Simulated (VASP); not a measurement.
OSZICAR of a VASP run on Ir:

### OSZICAR
```
       N       E                     dE             d eps       ncg     rms          rms(c)
DAV:   1    -0.102420125712E+03   -0.10242E+03   -0.71906E-02  5944   0.226E+00    0.181E+00
DAV:   2    -0.105332594773E+03   -0.29125E+01   -0.68220E+00  5936   0.222E+01    0.161E+01
DAV:   3    -0.102373511328E+03    0.29591E+01   -0.65113E+00  5968   0.201E+01    0.128E+00
DAV:   4    -0.102383218048E+03   -0.97067E-02   -0.34905E-01  5088   0.304E+00    0.297E-01
DAV:   5    -0.102385218102E+03   -0.20001E-02   -0.23719E-02  3824   0.903E-01    0.207E-01
DAV:   6    -0.102385492420E+03   -0.27432E-03   -0.15088E-03  5032   0.159E-01    0.252E-01
DAV:   7    -0.102385454724E+03    0.37696E-04   -0.14329E-04  3920   0.809E-02    0.225E-01
DAV:   8    -0.102385283894E+03    0.17083E-03   -0.55933E-04  5216   0.176E-01    0.650E-02
DAV:   9    -0.102385283578E+03    0.31589E-06   -0.28220E-04  5112   0.119E-01    0.403E-02
DAV:  10    -0.102385270344E+03    0.13235E-04   -0.90651E-05  5216   0.753E-02    0.265E-02
DAV:  11    -0.102385272595E+03   -0.22514E-05   -0.85433E-06  3984   0.185E-02    0.269E-02
DAV:  12    -0.102385273409E+03   -0.81357E-06   -0.16751E-05  4544   0.252E-02    0.122E-02
DAV:  13    -0.102385273642E+03   -0.23314E-06   -0.26786E-06  2288   0.147E-02
   1 F= -.10238527E+03 E0= -.10238447E+03  d E =-.239593E-02
```

Which electronic solver shows in the log?

It is blocked Davidson (ALGO = Normal, or the opening steps of other solvers). The INCAR had ALGO = Normal.

Can the final energy be trusted as converged?

The calculation finished and met its thresholds. It stopped with EDIFF = 1E-6, NELM = 100 (PBE GGA, plane waves, VASP's PBE PAW potentials (set 64)).

The cell is a thin slab with vacuum, built from Ir (fcc): (110) face.
